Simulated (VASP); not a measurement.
All values below come from PBEsol GGA, VASP's PBE PAW potentials (set 64) (plane waves; VASP).

Input for VASP

POSCAR:
```
SnO2
1
    4.7701778423     0.0000000000     0.0000000000
    0.0000000000     4.7701778423     0.0000000000
    0.0000000000     0.0000000000     3.2197953578
Sn O
2 4
Direct
  0.0000000000   0.0000000000   0.0000000000
  0.5000000000   0.5000000000   0.5000000000
  0.3063833544   0.3063833544   0.0000000000
  0.8063833544   0.1936166456   0.5000000000
  0.1936166456   0.8063833544   0.5000000000
  0.6936166456   0.6936166456   0.0000000000
```

INCAR:
```
! general
SYSTEM  = SnO2
PREC    = Accurate
ENCUT   = 620
LREAL   = .FALSE.
LASPH   = .TRUE.

! electronic loop
EDIFF   = 1E-6
NELM    = 100
ALGO    = Normal
LMAXMIX = 4

! smearing
ISMEAR  = 0
SIGMA   = 0.05

! functional
GGA     = PS

! ions
IBRION  = 2
NSW     = 40
ISIF    = 4
EDIFFG  = -0.005

! output
LWAVE   = .FALSE.
LCHARG  = .FALSE.
```

KPOINTS:
```
Automatic mesh
0
Gamma
5 5 8
0 0 0
```

POTCAR, in this order: Sn_d O (PBE.64 set). Program: vasp_std.

What VASP printed:

**OSZICAR**
```
       N       E                     dE             d eps       ncg     rms          rms(c)
DAV:   1     0.696485968238E+03    0.69649E+03   -0.29395E+04  2035   0.290E+03
DAV:   2     0.648106654389E+02   -0.63168E+03   -0.60929E+03  2050   0.740E+02
DAV:   3    -0.393283988381E+02   -0.10414E+03   -0.10201E+03  2119   0.239E+02
DAV:   4    -0.449504400732E+02   -0.56220E+01   -0.55931E+01  2197   0.604E+01
DAV:   5    -0.451309292060E+02   -0.18049E+00   -0.18031E+00  2408   0.111E+01    0.148E+01
DAV:   6    -0.396838706377E+02    0.54471E+01   -0.21530E+01  2999   0.694E+01    0.574E+00
DAV:   7    -0.397371401875E+02   -0.53270E-01   -0.17948E+00  2091   0.800E+00    0.321E+00
DAV:   8    -0.396953312204E+02    0.41809E-01   -0.27516E-01  2682   0.485E+00    0.720E-01
DAV:   9    -0.396812401454E+02    0.14091E-01   -0.72478E-02  2903   0.377E+00    0.134E-01
DAV:  10    -0.396816843944E+02   -0.44425E-03   -0.48319E-03  2680   0.649E-01    0.416E-02
DAV:  11    -0.396817272928E+02   -0.42898E-04   -0.19321E-04  2962   0.152E-01    0.196E-02
DAV:  12    -0.396817284884E+02   -0.11956E-05   -0.10650E-05  2342   0.294E-02    0.132E-02
DAV:  13    -0.396817256633E+02    0.28251E-05   -0.12048E-05  2344   0.448E-02    0.234E-03
DAV:  14    -0.396817257898E+02   -0.12642E-06   -0.87618E-07  1386   0.891E-03
   1 F= -.39681726E+02 E0= -.39681726E+02  d E =-.396817E+02
       N       E                     dE             d eps       ncg     rms          rms(c)
DAV:   1    -0.396820487551E+02   -0.32309E-03   -0.19583E-02  1930   0.105E+00    0.982E-02
DAV:   2    -0.396819090236E+02    0.13973E-03   -0.45943E-04  2804   0.259E-01    0.587E-02
DAV:   3    -0.396818217123E+02    0.87311E-04   -0.11128E-04  2865   0.147E-01    0.485E-03
DAV:   4    -0.396818239568E+02   -0.22446E-05   -0.27227E-05  2119   0.406E-02    0.385E-03
DAV:   5    -0.396818238366E+02    0.12025E-06   -0.42246E-07  1406   0.658E-03
   2 F= -.39681824E+02 E0= -.39681824E+02  d E =-.980468E-04
```

**OUTCAR**
```
------------------------ aborting loop because EDIFF is reached ----------------------------------------
  FORCE on cell =-STRESS in cart. coord.  units (eV):
  Direction    XX          YY          ZZ          XY          YZ          ZX
  --------------------------------------------------------------------------------------
  Total       -0.0595557     -0.0595557     -0.1043721      0.0000000      0.0000000      0.0000000
  in kB       -1.3023771     -1.3023771     -2.2824308      0.0000000      0.0000000      0.0000000
  external PRESSURE =      -1.6290617 kB  Pullay stress =       0.0000000 kB
  volume of cell :       73.27
      direct lattice vectors                 reciprocal lattice vectors
     4.772072402  0.000000000  0.000000000     0.209552562  0.000000000  0.000000000
     0.000000000  4.772072402  0.000000000    -0.000000000  0.209552562  0.000000000
     0.000000000  0.000000000  3.217239285     0.000000000  0.000000000  0.310825497
 POSITION                                       TOTAL-FORCE (eV/Angst)
 -----------------------------------------------------------------------------------
      0.00000      0.00000      0.00000         0.000000      0.000000      0.000000
      2.38604      2.38604      1.60862         0.000000      0.000000      0.000000
      1.46162      1.46162      0.00000        -0.002355     -0.002355      0.000000
      3.84766      0.92442      1.60862        -0.002355      0.002355     -0.000000
      0.92442      3.84766      1.60862         0.002355     -0.002355      0.000000
      3.31045      3.31045      3.21724         0.002355      0.002355     -0.000000
 -----------------------------------------------------------------------------------
    total drift:                                0.000000      0.000000      0.000000
  FREE ENERGIE OF THE ION-ELECTRON SYSTEM (eV)
  ---------------------------------------------------
  free  energy   TOTEN  =       -39.6818238366 eV

  energy  without entropy=      -39.6818238366  energy(sigma->0) =      -39.68182384

 reached required accuracy - stopping structural energy minimisation
```
(Selected blocks of OUTCAR.)

CONTCAR:
```
SnO2
   1.00000000000000
     4.7720724018759118    0.0000000000000000    0.0000000000000000
     0.0000000000000000    4.7720724018759118    0.0000000000000000
     0.0000000000000000    0.0000000000000000    3.2172392845825937
  Sn              O
     2     4
Direct
     0.0000000000000000    0.0000000000000000    0.0000000000000000
     0.5000000000000000    0.5000000000000000    0.5000000000000000
     0.3062860749358727    0.3062860749358727    0.0000000000000000
     0.8062860749358727    0.1937139250641273    0.5000000000000000
     0.1937139250641273    0.8062860749358727    0.5000000000000000
     0.6937139250641273    0.6937139250641273    1.0000000000000000
```

The compound is SnO2 in the rutile structure. This run relaxes its atoms and cell shape at fixed volume (ISIF = 4), so a small pressure remains and the lattice constants aren't fully relaxed ones. Symmetry was kept, so distortions that lower it aren't found.
